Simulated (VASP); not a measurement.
# LaTiO3 (Pm-3m) in VASP: further runs, part 2 of 2

VASP 6.6.1. Earlier steps stand in the parts before.

**3. Single point, r2SCAN**

File POSCAR:

```
LaTiO3
1.0
    3.9270920000      0.0000000000      0.0000000000
    0.0000000000      3.9270920000      0.0000000000
    0.0000000000      0.0000000000      3.9270920000
O Ti La
3 1 1
Direct
    0.5000000000      0.5000000000      0.0000000000
    0.0000000000      0.5000000000      0.5000000000
    0.5000000000      0.0000000000      0.5000000000
    0.5000000000      0.5000000000      0.5000000000
    0.0000000000      0.0000000000      0.0000000000
```

File INCAR.step1:

```
SYSTEM = LaTiO3
PREC = Accurate ; ENCUT = 660
ISMEAR = -4 ; SIGMA = 0.1
LREAL = .False. ; LASPH = .True.
NELM = 200 ; NBANDS = 28
GGA = PE ; ALGO = Normal
EDIFF = 1E-5 ; LWAVE = .True.
LCHARG = .False. ; GGA_COMPAT = .False.
LMAXMIX = 6
```

File INCAR.step2:

```
SYSTEM = LaTiO3
PREC = Accurate ; ENCUT = 660
EDIFF = 1E-6 ; ISMEAR = -4
SIGMA = 0.1 ; LREAL = .False.
LASPH = .True. ; NELM = 200
ALGO = Normal ; ISIF = 2
LWAVE = .False. ; LCHARG = .True.
METAGGA = R2SCAN ; LMIXTAU = .True.
LELF = .True. ; LVHAR = .True.
NBANDS = 28 ; ISTART = 1
GGA_COMPAT = .False. ; LMAXMIX = 6
```

File KPOINTS:

```
Automatic mesh
0
Gamma
  5 5 5
  0 0 0
```

Potentials or basis: VASP PAW PBE potentials, release 64 (O, Ti_sv, La).

Command:

```console
$ cat potpaw_PBE.64/O/POTCAR potpaw_PBE.64/Ti_sv/POTCAR potpaw_PBE.64/La/POTCAR > POTCAR
$ cp INCAR.step1 INCAR
$ mpirun -np 1 vasp_std > vasp.out
$ cp INCAR.step2 INCAR
$ mpirun -np 1 vasp_std > vasp.out
```

OUTCAR:

```text
SYSTEM = LaTiO3
   PREC = Accurate
   ENCUT = 660
   EDIFF = 1E-6
   ISMEAR = -4
   LREAL = .False.
   LASPH = .True.
   NELM = 200
   ISIF = 2
   METAGGA = R2SCAN
   ISTART = 1

 ion  position               nearest neighbor table
   1  0.500  0.500  0.000-   4 1.96   4 1.96   5 2.78   5 2.78   5 2.78   5 2.78
   2  0.000  0.500  0.500-   4 1.96   4 1.96   5 2.78   5 2.78   5 2.78   5 2.78
   3  0.500  0.000  0.500-   4 1.96   4 1.96   5 2.78   5 2.78   5 2.78   5 2.78
[... 503 lines left out ...]
  -------------------------------------------------------------------------------------
  Total        0.6670391      0.6670391      0.6670391      0.0000000     -0.0000000      0.0000000
  in kB       17.6460957     17.6460957     17.6460957      0.0000000     -0.0000000      0.0000000
  external PRESSURE =      17.6460957 kB  Pullay stress =       0.0000000 kB

 VOLUME and BASIS-vectors are now :
 -----------------------------------------------------------------------------
  energy-cutoff  :      660.00
  volume of cell :       60.56
      direct lattice vectors                 reciprocal lattice vectors
     3.927092000  0.000000000  0.000000000     0.254641348  0.000000000  0.000000000
     0.000000000  3.927092000  0.000000000     0.000000000  0.254641348  0.000000000
     0.000000000  0.000000000  3.927092000     0.000000000  0.000000000  0.254641348

 POSITION                                       TOTAL-FORCE (eV/Angst)
 -----------------------------------------------------------------------------------
      1.96355      1.96355      0.00000         0.000000      0.000000      0.000000
      0.00000      1.96355      1.96355         0.000000      0.000000      0.000000
      1.96355      0.00000      1.96355         0.000000      0.000000      0.000000
      1.96355      1.96355      1.96355         0.000000      0.000000      0.000000
      0.00000      0.00000      0.00000         0.000000      0.000000      0.000000
 -----------------------------------------------------------------------------------
    total drift:                                0.000000      0.000000      0.000000

  FREE ENERGIE OF THE ION-ELECTRON SYSTEM (eV)
  ---------------------------------------------------
  free  energy   TOTEN  =       -77.9899183041 eV

  energy  without entropy=      -77.9899183041  energy(sigma->0) =      -77.98991830
```

OUTCAR.step1:

```text
SYSTEM = LaTiO3
   PREC = Accurate
   ENCUT = 660
   ISMEAR = -4
   LREAL = .False.
   LASPH = .True.
[... 529 lines left out ...]
      1.96355      0.00000      1.96355         0.000000      0.000000      0.000000
      1.96355      1.96355      1.96355         0.000000      0.000000      0.000000
      0.00000      0.00000      0.00000         0.000000      0.000000      0.000000
 -----------------------------------------------------------------------------------
    total drift:                                0.000000      0.000000      0.000000

  FREE ENERGIE OF THE ION-ELECTRON SYSTEM (eV)
  ---------------------------------------------------
  free  energy   TOTEN  =       -43.4125069116 eV

  energy  without entropy=      -43.4125069116  energy(sigma->0) =      -43.41250691
```

Wall time 2.7 min (1 thread of Intel Xeon Platinum 8259CL at 2.50GHz (Skylake/Cascade Lake), shared host); peak memory 0.24 GiB.

What came out:

* Free energy: -77.9899 eV
* Pressure: 1.8 GPa
* Band gap on the k mesh: zero (an odd number of electrons rules out a gap without spin polarisation)

Caveat: the PAW data sets were made with another functional, which shifts forces and pressure a little; spin-orbit coupling is left out, which moves the levels of the heavy elements; an odd number of electrons without spin polarisation forces a metal; a magnetic or distorted state may lie lower; semilocal functionals often make such compounds metallic where correlation or magnetic order opens a gap, which also shifts bond lengths.

**4. Single point, r2SCAN**

POSCAR is that of step 3.

File INCAR.step1:

```
SYSTEM = LaTiO3
PREC = Accurate
ENCUT = 660
ISMEAR = -1
SIGMA = 0.1
LREAL = .FALSE.
LASPH = .TRUE.
NELM = 200
NBANDS = 28
GGA = PE
ALGO = Normal
EDIFF = 1E-5
LWAVE = .TRUE.
LCHARG = .FALSE.
GGA_COMPAT = .FALSE.
LMAXMIX = 6
```

File INCAR.step2:

```
SYSTEM = LaTiO3
PREC = Accurate
ENCUT = 660
EDIFF = 1E-6
ISMEAR = -1
SIGMA = 0.1
LREAL = .FALSE.
LASPH = .TRUE.
NELM = 200
ALGO = Normal
ISIF = 2
LWAVE = .FALSE.
LCHARG = .FALSE.
METAGGA = R2SCAN
LMIXTAU = .TRUE.
NBANDS = 28
ISTART = 1
GGA_COMPAT = .FALSE.
LMAXMIX = 6
```

File KPOINTS:

```
Automatic mesh
0
G
  5 5 5
  0 0 0
```

Potentials or basis: VASP PAW PBE potentials, release 64 (O, Ti_sv, La).

Command:

```console
$ cat potpaw_PBE.64/O/POTCAR potpaw_PBE.64/Ti_sv/POTCAR potpaw_PBE.64/La/POTCAR > POTCAR
$ cp INCAR.step1 INCAR
$ mpirun -np 1 vasp_std > vasp.out
$ cp INCAR.step2 INCAR
$ mpirun -np 1 vasp_std > vasp.out
```

OUTCAR:

```text
SYSTEM = LaTiO3
   PREC = Accurate
   ENCUT = 660
   EDIFF = 1E-6
   ISMEAR = -1
   LREAL = .FALSE.
   LASPH = .TRUE.
   NELM = 200
   ISIF = 2
   METAGGA = R2SCAN
   ISTART = 1

 ion  position               nearest neighbor table
   1  0.500  0.500  0.000-   4 1.96   4 1.96   5 2.78   5 2.78   5 2.78   5 2.78
   2  0.000  0.500  0.500-   4 1.96   4 1.96   5 2.78   5 2.78   5 2.78   5 2.78
   3  0.500  0.000  0.500-   4 1.96   4 1.96   5 2.78   5 2.78   5 2.78   5 2.78
   4  0.500  0.500  0.500-   1 1.96   2 1.96   3 1.96   1 1.96   3 1.96   2 1.96
   5  0.000  0.000  0.000-   1 2.78   2 2.78   3 2.78   2 2.78   3 2.78   1 2.78   2 2.78   2 2.78
                             1 2.78   3 2.78   3 2.78   1 2.78

  LATTYP: Found a simple cubic cell.
 ALAT       =     3.9270920000

  Lattice vectors:

 A1 = (   3.9270920000,   0.0000000000,   0.0000000000)
 A2 = (   0.0000000000,   3.9270920000,   0.0000000000)
 A3 = (   0.0000000000,   0.0000000000,   3.9270920000)

Analysis of symmetry for initial positions (statically):
=====================================================================
 Subroutine PRICEL returns:
 Original cell was already a primitive cell.

 Routine SETGRP: Setting up the symmetry group for a
 simple cubic supercell.

 Subroutine GETGRP returns: Found 48 space group operations
 (whereof 48 operations were pure point group operations)
 out of a pool of 48 trial point group operations.

The static configuration has the point symmetry O_h .

Analysis of symmetry for dynamics (positions and initial velocities):
=====================================================================
 Subroutine PRICEL returns:
 Original cell was already a primitive cell.

 Routine SETGRP: Setting up the symmetry group for a
 simple cubic supercell.

 Subroutine GETGRP returns: Found 48 space group operations
 (whereof 48 operations were pure point group operations)
[... 111 lines left out ...]
   IMIX   =      4    mixing-type and parameters
     AMIX     =   0.40;   BMIX     =  1.00
     AMIX_MAG =   1.60;   BMIX_MAG =  1.00
  volume/ion in A,a.u.               =      12.11        81.74
  Fermi-wavevector in a.u.,A,eV,Ry     =   1.437469  2.716422 28.113937  2.066316
  Thomas-Fermi vector in A             =   2.556543
   LORBIT       =      0    0 simple, 1 ext, 2 COOP (PROOUT), +10 PAW based schemes
   METAGGA = R2SCAN    functional components
   LHFCALC =     F    Hartree Fock is set to
   AEXX    =    0.0000 exact exchange contribution
   IVDW    =     0    specifies the selected vdW correction
   LEPSILON=     F    determine dielectric tensor
   LRPA    =     F    only Hartree local field effects (RPA)
 non-spin polarized calculation
  energy-cutoff  :      660.00
  volume of cell :       60.56
 maximum number of plane-waves:      2340
 NGX is ok and might be reduce to    36
   NGX = 17   NGY = 17   NGZ = 17

 number of electron      41.0000008 magnetization

 Free energy of the ion-electron system (eV)
  ---------------------------------------------------
  ext. energy  EPLUGINS =         0.00000000
  ---------------------------------------------------
  free energy    TOTEN  =       -78.12145992 eV

  energy without entropy =      -78.02250842  energy(sigma->0) =      -78.07198417

 E-fermi :  11.0537     XC(G=0): -12.3511

 val. band max:       11.0336728160   @ k =   0.2000   0.2000   0.0000
 cond. band min:      11.0627127151   @ k =   0.4000   0.2000   0.0000
 fundamental gap:      0.0290398990
 Fermi energy:        11.0537028300

 k-point     1 :       0.0000    0.0000    0.0000
  band No.  band energies     occupation
      1     -49.6966      2.00000
      2     -24.9961      2.00000
      3     -24.9961      2.00000
      4     -24.9961      2.00000
      5     -24.4088      2.00000
      6     -11.1895      2.00000
[... 299 lines left out ...]
     27      12.5876      0.00000
     28      12.9076      0.00000

------------------------ aborting loop because EDIFF is reached ----------------------------------------

  FORCE on cell =-STRESS in cart. coord.  units (eV):
  Direction    XX          YY          ZZ          XY          YZ          ZX
  --------------------------------------------------------------------------------------
  -------------------------------------------------------------------------------------
  Total        0.5843168      0.5843168      0.5843168     -0.0000000      0.0000000     -0.0000000
  in kB       15.4577299     15.4577299     15.4577299     -0.0000000      0.0000000     -0.0000000
  external PRESSURE =      15.4577299 kB  Pullay stress =       0.0000000 kB

 VOLUME and BASIS-vectors are now :
 -----------------------------------------------------------------------------
  energy-cutoff  :      660.00
  volume of cell :       60.56
      direct lattice vectors                 reciprocal lattice vectors
     3.927092000  0.000000000  0.000000000     0.254641348  0.000000000  0.000000000
     0.000000000  3.927092000  0.000000000     0.000000000  0.254641348  0.000000000
     0.000000000  0.000000000  3.927092000     0.000000000  0.000000000  0.254641348

 POSITION                                       TOTAL-FORCE (eV/Angst)
 -----------------------------------------------------------------------------------
      1.96355      1.96355      0.00000         0.000000      0.000000      0.000000
      0.00000      1.96355      1.96355         0.000000      0.000000      0.000000
      1.96355      0.00000      1.96355         0.000000      0.000000      0.000000
      1.96355      1.96355      1.96355         0.000000      0.000000      0.000000
      0.00000      0.00000      0.00000         0.000000      0.000000      0.000000
 -----------------------------------------------------------------------------------
    total drift:                               -0.000000      0.000000      0.000000

  FREE ENERGIE OF THE ION-ELECTRON SYSTEM (eV)
  ---------------------------------------------------
  free  energy   TOTEN  =       -78.1214599219 eV

  energy  without entropy=      -78.0225084196  energy(sigma->0) =      -78.07198417
```

OUTCAR.step1:

```text
SYSTEM = LaTiO3
   PREC = Accurate
   ENCUT = 660
   ISMEAR = -1
   LREAL = .FALSE.
   LASPH = .TRUE.
[... 526 lines left out ...]
      1.96355      0.00000      1.96355         0.000000      0.000000      0.000000
      1.96355      1.96355      1.96355         0.000000      0.000000      0.000000
      0.00000      0.00000      0.00000         0.000000      0.000000      0.000000
 -----------------------------------------------------------------------------------
    total drift:                                0.000000      0.000000      0.000000

  FREE ENERGIE OF THE ION-ELECTRON SYSTEM (eV)
  ---------------------------------------------------
  free  energy   TOTEN  =       -43.5417112730 eV

  energy  without entropy=      -43.4408983757  energy(sigma->0) =      -43.49130482
```

OSZICAR.step1:

```text
N       E                     dE             d eps       ncg     rms          rms(c)
DAV:   1     0.512872376417E+03    0.51287E+03   -0.21457E+04   624   0.269E+03
DAV:   2     0.747819544160E+02   -0.43809E+03   -0.41028E+03   600   0.494E+02
DAV:   3    -0.428594919686E+02   -0.11764E+03   -0.11181E+03   928   0.217E+02
DAV:   4    -0.512146534994E+02   -0.83552E+01   -0.82735E+01   892   0.643E+01
DAV:   5    -0.517475591717E+02   -0.53291E+00   -0.51479E+00   968   0.117E+01    0.235E+01
DAV:   6    -0.442516845428E+02    0.74959E+01   -0.83624E+01   912   0.647E+01    0.997E+00
DAV:   7    -0.434522401508E+02    0.79944E+00   -0.12512E+01   948   0.296E+01    0.705E+00
DAV:   8    -0.435474738170E+02   -0.95234E-01   -0.15797E+00   952   0.938E+00    0.343E+00
DAV:   9    -0.435470861948E+02    0.38762E-03   -0.42004E-01   976   0.506E+00    0.102E+00
DAV:  10    -0.435402422787E+02    0.68439E-02   -0.75064E-02  1012   0.244E+00    0.375E-01
DAV:  11    -0.435424585689E+02   -0.22163E-02   -0.13271E-02   848   0.104E+00    0.229E-01
DAV:  12    -0.435417347326E+02    0.72384E-03   -0.32427E-03   976   0.542E-01    0.613E-02
DAV:  13    -0.435417080980E+02    0.26635E-04   -0.62113E-04   944   0.162E-01    0.137E-02
DAV:  14    -0.435417112730E+02   -0.31751E-05   -0.54299E-05   800   0.570E-02
   1 F= -.43541711E+02 E0= -.43491305E+02  d E =-.100813E+00
```

Run time: 2.3 min. Hardware: 1 thread of Intel Xeon Platinum 8259CL at 2.50GHz (Skylake/Cascade Lake), shared host; peak memory 0.24 GiB.

Results:

- Free energy: -78.1215 eV
- Pressure: 1.5 GPa
- Band gap on the k mesh: zero (an odd number of electrons rules out a gap without spin polarisation)

Levels at points of the mesh, in eV from the Fermi level:
```csv
k point,band 17,band 18,band 19,band 20,band 21,band 22,band 23,band 24
"(0.00, 0.00, 0.00)",-5.56,-4.26,-4.26,-4.26,-0.81,-0.81,-0.81,-0.20
```

Caveat: the PAW data sets were made with another functional, which shifts forces and pressure a little; spin-orbit coupling is left out, which moves the levels of the heavy elements; an odd number of electrons without spin polarisation forces a metal; a magnetic or distorted state may lie lower; semilocal functionals often make such compounds metallic where correlation or magnetic order opens a gap, which also shifts bond lengths.
